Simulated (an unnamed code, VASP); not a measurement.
**Cross-check of NiS2 (1T-NiS2 bilayer, AA) between VASP and the unnamed code**

Aim: how closely do two programs agree when they are given the same cell, functional and k mesh? Of the first pair: The structure shown is the start of the unnamed-code relaxation below; VASP solves that cell, so the two are compared at the walk's first step.

Program: the unnamed code. Level of theory: plane waves, with VASP 6.6.1 beside it; PBE with D3(BJ). Results are calculated unless marked as measured.

### 1. Set-up

The cell holds 6 atoms: 4 S and 2 Ni. Cell: a = 3.350 Å, b = 3.350 Å, c = 45.175 Å, α = 90.0°, β = 90.0°, γ = 120.0°. Vacuum lies along c.

### 2. The unnamed code: relaxation, PBE with D3(BJ)

The unnamed code runs on its default PAW (the set named soft_2) files.

The two programs are compared at the cell with which this relaxation starts, whose forces are those of its first step.

input.yaml reads:

```yaml
crystal:
  lattice:
    - [3.35, 0.0, 0.0]
    - [-1.675, 2.9011851027, 0.0]
    - [0.0, 0.0, 45.1748254793]
  atoms:
    - { symbol: S, position: [0.6666666667, 0.3333333333, 0.4216950436] }
    - { symbol: Ni, position: [0.0, 0.0, 0.4442453548] }
    - { symbol: S, position: [0.3333333333, 0.6666666667, 0.4667956659] }
    - { symbol: S, position: [0.6666666667, 0.3333333333, 0.5332043341] }
    - { symbol: Ni, position: [0.0, 0.0, 0.5557546452] }
    - { symbol: S, position: [0.3333333333, 0.6666666667, 0.5783049564] }
  periodic: [true, true, false]
kpoints:
  mp_grid: { grid: [12, 12, 1] }
hamiltonian:
  xc: pbe
  dispersion: d3bj
scf:
  occupations: { method: fermi_dirac, width: 0.05 }
  convergence: { dr2_threshold: 1.0e-09 }
relax:
  f_tol: 0.004
  max_steps: 90
  cell: {}
output:
  write_potential: true
  write_density: true
  volumetric_format: npy
```

On the command line:

```
$ dft run input.yaml --threads 4 --pin off --max-ram 16384MiB --backend cpu --events-out ev --progress --plain --runs-dir out
```

Numbers of over 12 decimals in the logs are rounded to 6 here.

Log:

```text
Warning: relax.cell: scf.convergence.dr2_threshold = 1e-9 eV is looser than the 2.05796840724e-10 eV advised for a relaxation that steers and ends on the stress (1e-10 eV for each atom of the cell: 6, times the square of relax.cell.stress_2d_tol = 0.05 N/m over 17.1 Å (the atoms' height at the walk's start and 5 Å past either face), 2.928e-2 GPa, over a crystal's default 0.05). What an SCF threshold leaves in a stress goes as its square root, and in the free energy as the threshold itself, and one threshold admits the most on a small cell: [figures from the program's tests cut] Set scf.convergence.dr2_threshold to 2.05796840724e-10 eV or tighter. [rest of the remark cut]
Engine: dft, aarch64-unknown-linux-gnu
Pseudopotentials: kind: paw
Pseudopotential: S, paw, valence charge 6, recommended cutoff 420 eV (normal), S.paw
Pseudopotential: Ni, paw, valence charge 18, recommended cutoff 420 eV (normal), Ni.paw
Functional definition: PBE
  parameter kappa = 0.804
  parameter beta = 0.066725
  exchange = pbe_x(kappa = kappa, mu = beta*pi^2/3)
  correlation = pbe_c(beta = beta)
Crystal: 6 atoms, lattice volume = 439.053 Å³
Basis set: ecut = 420 eV, 8683 PW (Γ), exchange–correlation on 48×48×640 points (8 copies of the dense FFT grid, shifted against one another)
Bands: 36, of which v1, the nominal top of the filled ones, is band 30 counted from 1 (29 counted from 0)
Symmetry: 12 space group operations
Space group: P-3m1 (ITA 164), of the structure as read, at distance tolerance 7.6e-5 Å
k-points: 19 of 144
Non-local potential: S, projectors of the file, l = 0: 2, l = 1: 2, l = 2: 2
Non-local potential: Ni, projectors of the file, l = 0: 3, l = 1: 2, l = 2: 3, l = 3: 1
PAW form: soft (Blöchl's): semilocal exchange-correlation on the pseudo side does not see the compensation charge
PAW one-centre angular grid: S, 110 points (default); XC on 64 Gauss nodes
PAW one-centre angular grid: Ni, 590 points (default); XC on 64 Gauss nodes
Initial density: superposition of atomic densities (neutral atoms: chi_scale 0, normalization atom), corrected by the library's trained network
Initial wavefunctions: pseudopotential atomic-orbital guess
Functional: x = pbe(κ = 0.804, μ = 0.219515), c = pbe(β = 0.066725)
SCF iter   1: F=—  HF=-15290.275867 eV  |F-HF|=—  |Δ(HF+E_count)|=         —  Δρ=3.04e-3  dr2=2.98e-2  ethr=1.77e-3  ⟨swp⟩=18.8  Hψ=5588  notcnv=0
preconditioner: auto → LDOS  [insulator: Δε(μ)=0.274 eV  Ē_g=8.084 eV  σ=0.050 eV  W_gap=0.60  n_scr=28 (ndim 8)  ℏωp=11.8 eV  f_vac=0.763  D(μ)=1.29/eV (n_scr^D=10)  ε∞_Penn≈3.1  β→1.0]
SCF iter   2: F=—  HF=-15290.286282 eV  |F-HF|=—  |Δ(HF+E_count)|=   1.04e-2  Δρ=5.96e-3  dr2=1.21e-1  ethr=4.97e-5  ⟨swp⟩=4.3  Hψ=1992  notcnv=0
SCF iter   3: F=—  HF=-15290.278694 eV  |F-HF|=—  |Δ(HF+E_count)|=   7.59e-3  Δρ=2.63e-3  dr2=2.13e-2  ethr=4.97e-5  ⟨swp⟩=2.9  Hψ=1381  notcnv=0
SCF iter   4: F=—  HF=-15290.276652 eV  |F-HF|=—  |Δ(HF+E_count)|=   2.04e-3  Δρ=3.57e-4  dr2=5.77e-4  ethr=3.56e-5  ⟨swp⟩=2.6  Hψ=1056  notcnv=0
SCF iter   5: F=—  HF=-15290.276644 eV  |F-HF|=—  |Δ(HF+E_count)|=   8.11e-6  Δρ=5.28e-5  dr2=3.38e-5  ethr=9.61e-7  ⟨swp⟩=3.1  Hψ=1522  notcnv=0
SCF iter   6: F=—  HF=-15290.276578 eV  |F-HF|=—  |Δ(HF+E_count)|=   6.64e-5  Δρ=1.03e-5  dr2=4.52e-7  ethr=5.64e-8  ⟨swp⟩=3.1  Hψ=1341  notcnv=0
SCF iter   7: F=—  HF=-15290.276516 eV  |F-HF|=—  |Δ(HF+E_count)|=   6.17e-5  Δρ=4.78e-6  dr2=1.24e-7  ethr=7.53e-10  ⟨swp⟩=3.1  Hψ=1625  notcnv=0
SCF iter   8: F=—  HF=-15290.276516 eV  |F-HF|=—  |Δ(HF+E_count)|=   2.04e-7  Δρ=1.29e-6  dr2=8.35e-9  ethr=2.07e-10  ⟨swp⟩=2.9  Hψ=1391  notcnv=0
SCF iter   9: F=-15290.276516 eV  HF=-15290.276516 eV  |F-HF|=5.36e-9  |Δ(HF+E_count)|=   1.50e-8  Δρ=3.53e-7  dr2=4.93e-10  ethr=1.67e-12  ⟨swp⟩=12.3  Hψ=6009  notcnv=0
SCF 1 converged in 9 iterations: F = -15290.276516 eV  dr2 = 4.93e-10
  greatest PAW one-centre occupation: 1.000 electrons in one spin orbital (limit 2), on the Ni atom at site 4 (counted from 0), in its partial waves of l = 1
relax step   1: F+E_penalty+E_count = -15290.27651649 eV  Δ(F+E_penalty+E_count) = +0.000e0 eV  max|allowed force component| = 1.939e0 eV/Å  Δτ_max = 0.0000 Å  P = +8.992 N/m  Ω = 439.053 Å³  fix = [c, alpha, beta]  reactions: c +0.000 N/m  (9 SCF iters, accepted)
[...]
relax step   6: F+E_penalty+E_count = -15290.91606922 eV  Δ(F+E_penalty+E_count) = -1.967e-5 eV  max|allowed force component| = 7.093e-4 eV/Å  Δτ_max = 0.0028 Å  P = -0.002 N/m  Ω = 436.624 Å³  energy of the carried Pulay correction = +9.024e-5 eV  fix = [c, alpha, beta]  reactions: c -0.000 N/m  (6 SCF iters, accepted)
[...]
relax step   7: F+E_penalty+E_count = -15290.91599450 eV  Δ(F+E_penalty+E_count) = +7.472e-5 eV  max|allowed force component| = 7.080e-4 eV/Å  Δτ_max = 0.0000 Å  P = -0.007 N/m  Ω = 436.624 Å³  fix = [c, alpha, beta]  reactions: c -0.000 N/m  stress off target by 6.91e-3 N/m on what of the cell is left free  SCF on the basis re-selected at this cell (its energy is not comparable with the rows above)  (5 SCF iters)
basis re-selected at this cell: Δ(F+E_penalty+E_count) = +7.472e-5 eV, ΔP = -0.005 N/m vs the last step (what re-selecting the basis moved, of the pressure what is left beyond the Pulay correction that the steps carried, after the strain that the cell walked since its last selection, with what the two solves' SCF thresholds leave and, on support functions, any second-order correction that the steps lacked; it is no m [...]
WARN: The output density's exchange-correlation potential varies sharply where the density is thin. Do not read a vacuum level from v_tot or v_xc, or from such a field of the output density. On a cell that repeats whose density bears no net charge and no dipole along the vacuum's axis use v_es (v_loc + v_h of the components); under efield.dipole_correction with no amplitude use v_es + v_field, which holds any externa [...]
SCF converged after 5 iterations
Free energy (F): -15290.915995 eV
Harris-Foulkes:  -15290.915994 eV  (|F-HF|=1.27e-8)
Internal energy: -15290.897780 eV  (E = F + TS)
E sigma→0 (E₀):  -15290.906887 eV
Entropy (-TS):   -0.018215 eV (-3.036 meV/atom)
Fermi energy:    -5.471180 eV
--- Per-component energies (eV) ---
  E_band       = -1751.537323
  E_kinetic    = 989.691527
  E_local      = -297703.662626  (includes V_loc(G=0)·N_el)
  E_nonlocal   = 1377.064847
  E_hartree    = 147605.063782
  E_xc         = -558.341395
  E_vxc        = -569.070444  (∫ρ·V_xc dr)
  E_paw        = -5652.610563  (= ΣΔE_a)
  E_vpaw       = -1055.692938  (= ΣTr[D̂ρ^β])
  E_aug_tail   = 0.001000  (compensation charges beyond the density's cutoff)
  E_ewald      = 138653.791403
  E_disp       = -1.895754  (pairwise vdW)
  E_smearing   = -0.018215  (= −TS)
  E_closure    = -0.000000  (closes the sum)
  Σ components = -15290.915995   (vs F -15290.915995, Δ=0.00e0)
--- Forces (eV/Å), atoms counted from 1 ---
  atom   1  S      0.00000000     0.00000000    -0.00030829
  atom   2  Ni    -0.00000000     0.00000000     0.00070805
  atom   3  S     -0.00000000    -0.00000000    -0.00062351
  atom   4  S      0.00000000     0.00000000     0.00062351
  atom   5  Ni     0.00000000    -0.00000000    -0.00070805
  atom   6  S      0.00000000    -0.00000000     0.00030829
  max |Σ_I F_I| component: 5.42e-20 eV/Å
--- 2D stress c σ (N/m, compression-positive) ---
       -0.006906      -0.000000       0.000000
        0.000000      -0.006906       0.000000
        0.000000       0.000000      -0.000000
  P = ½ c Tr σ = -0.0069 N/m
--- Band table (eV; the first three rows and the last of 19) ---
  k-point 0: bands = [... 26 lower, -6.2219, -5.8784, -5.8784, -4.9309, -4.2544, -4.2544, -3.8651, -3.8651, ... 2 higher]
  k-point 1: bands = [... 26 lower, -6.3046, -6.1674, -5.9369, -4.9438, -4.4620, -4.3315, -4.1933, -3.8944, ... 2 higher]
  k-point 2: bands = [... 26 lower, -6.5513, -6.3907, -6.1562, -5.7280, -4.9091, -4.4704, -4.3185, -3.9367, ... 2 higher]
  k-point 18: bands = [... 26 lower, -7.4278, -7.4278, -7.1596, -7.1596, -5.4232, -5.4232, -4.2264, -4.2264, ... 2 higher]
  the weakly bound empty levels are not read free of the cell's end (no_gap_told)
--- Relaxed structure (6 steps of the walk, 6 accepted, 1 SCFs on fresh bases) ---
  F+E_penalty+E_count = -15290.91599450 eV   max|allowed force component| = 7.080e-4 eV/Å   (the final SCF, on the basis selected at the relaxed cell)
  cell:  # Å, volume = 436.6238 Å³
    - [3.340721, 0, 0]
    - [-1.670360, 2.893149, 0]
    - [0, 0, 45.1748254793]
  atoms:
    - { symbol: S, position: [0.666667, 0.333333, 0.424324] }
    - { symbol: Ni, position: [0, 0, 0.450554] }
    - { symbol: S, position: [0.333333, 0.666667, 0.475899] }
    - { symbol: S, position: [0.666667, 0.333333, 0.524101] }
    - { symbol: Ni, position: [0, 0, 0.549446] }
    - { symbol: S, position: [0.333333, 0.666667, 0.575676] }
```

Elapsed: 34 s, on 4 threads of Arm Neoverse V2, shared host; peak memory 0.97 GiB.

### 3. VASP: single point, PBE with D3(BJ), start cell, pair 1

The same cell, functional, mesh and smearing now go to VASP, with its own data sets.

Lines of VASP's logs that name or quote its potential files are left out.

INCAR reads:

```
SYSTEM = NiS2
PREC = Accurate
ENCUT = 520
EDIFF = 1E-06
NELM = 120
ISMEAR = -1
SIGMA = 0.05
LREAL = .FALSE.
ALGO = Normal
GGA = PE
IVDW = 12
NBANDS = 28
LASPH = .TRUE.
LORBIT = 11
LWAVE = .FALSE.
LCHARG = .FALSE.
ISIF = 2
LDIPOL = .TRUE.
IDIPOL = 3
DIPOL = 0.5 0.5 0.5
LVHAR = .TRUE.
GGA_COMPAT = .FALSE.
NELMDL = -8
KPAR = 2
```

POSCAR reads:

```
NiS2
1.0
    3.3500000000      0.0000000000      0.0000000000
   -1.6750000000      2.9011850000      0.0000000000
    0.0000000000      0.0000000000     45.1748250000
S Ni
4 2
Direct
    0.6666667241      0.3333334482      0.4216950481
    0.3333332759      0.6666665518      0.4667956766
    0.6666667241      0.3333334482      0.5332043456
    0.3333332759      0.6666665518      0.5783049519
    0.0000000000      0.0000000000      0.4442453513
    0.0000000000      0.0000000000      0.5557546487
```

KPOINTS reads:

```
Automatic mesh
0
Gamma
12 12 1
0 0 0
```

Potentials, in the order of the species: S and Ni (PBE family, release 64).

On the command line:

```
$ mpirun -np 2 vasp_std
```

Log:

```text
[banner, memory and clock lines left out]
running    2 mpi-ranks, on    1 nodes
 distrk:  each k-point on    1 cores,    2 groups
 distr:  one band on    1 cores,    1 groups

 POSCAR found type information on POSCAR S Ni
 POSCAR found :  2 types and       6 ions
 LDA part: xc-table for (Slater+PW92), standard interpolation
 POSCAR, INCAR and KPOINTS ok, starting setup
 FFT: planning ... GRIDC
 FFT: planning ... GRID_SOFT
 FFT: planning ... GRID
 WAVECAR not read
 entering main loop
       N       E                     dE             d eps       ncg     rms          rms(c)
DAV:   1     0.353812594626E+03    0.35381E+03   -0.15600E+04  1088   0.120E+03
DAV:   2     0.244975244949E+02   -0.32932E+03   -0.31927E+03  1420   0.275E+02
DAV:   3    -0.312764268597E+02   -0.55774E+02   -0.54331E+02  1276   0.122E+02
DAV:   4    -0.339828176272E+02   -0.27064E+01   -0.26612E+01  1272   0.318E+01
DAV:   5    -0.340690895701E+02   -0.86272E-01   -0.85965E-01  1504   0.566E+00
DAV:   6    -0.340712456314E+02   -0.21561E-02   -0.21557E-02  1408   0.768E-01
DAV:   7    -0.340713143471E+02   -0.68716E-04   -0.68715E-04  1568   0.132E-01
DAV:   8    -0.340713161672E+02   -0.18201E-05   -0.18197E-05  1272   0.170E-02    0.299E+01
DAV:   9    -0.488304102262E+02   -0.14759E+02   -0.13471E+02  1364   0.229E+02    0.547E+01
DAV:  10    -0.355448408720E+02    0.13286E+02   -0.20542E+01  1300   0.815E+01    0.297E+01
DAV:  11    -0.285002910723E+02    0.70445E+01   -0.34047E+01  1344   0.131E+02    0.120E+01
DAV:  12    -0.281979841029E+02    0.30231E+00   -0.10930E+01  1492   0.438E+01    0.508E+00
DAV:  13    -0.282101673364E+02   -0.12183E-01   -0.94269E-01  1380   0.786E+00    0.317E+00
DAV:  14    -0.281988497307E+02    0.11318E-01   -0.23078E-02  1420   0.101E+00    0.241E+00
[...]
DAV:  23    -0.281823800286E+02   -0.12358E-04   -0.38828E-06  1148   0.135E-02    0.124E-02
DAV:  24    -0.281824197662E+02   -0.39738E-04   -0.30739E-06   904   0.200E-02    0.905E-03
DAV:  25    -0.281824376327E+02   -0.17866E-04   -0.13237E-06   840   0.126E-02    0.217E-03
DAV:  26    -0.281824465548E+02   -0.89222E-05   -0.95245E-07   816   0.488E-03    0.592E-03
DAV:  27    -0.281824541497E+02   -0.75948E-05   -0.44407E-07   768   0.340E-03    0.183E-03
DAV:  28    -0.281824560772E+02   -0.19276E-05   -0.21577E-07   732   0.235E-03    0.210E-03
DAV:  29    -0.281824584270E+02   -0.23497E-05   -0.65019E-08   680   0.184E-03    0.126E-03
DAV:  30    -0.281824593954E+02   -0.96841E-06   -0.35719E-08   704   0.840E-04
   1 F= -.29949954E+02 E0= -.29944252E+02  d E =-.114029E-01
```

Hardware: 2 MPI ranks of Intel Xeon Platinum 8559C (Emerald Rapids), shared host.

(Continued in part 2 of 2.)

[Lines on the potential files, build, host, timing and source positions are cut from VASP's logs without a mark.]

[Logs are printed without paths, hosts, clocks, repeated set-up lines and the standing remarks that a program may print on its own settings, such as how far it seeks lower states.]

[Hosts, paths, dates, database ids (printed as entryN), source tags and the programs' standing remarks are cut or masked in the printed files.]

[VASP runs that did not converge can be left out without a line of their own.]
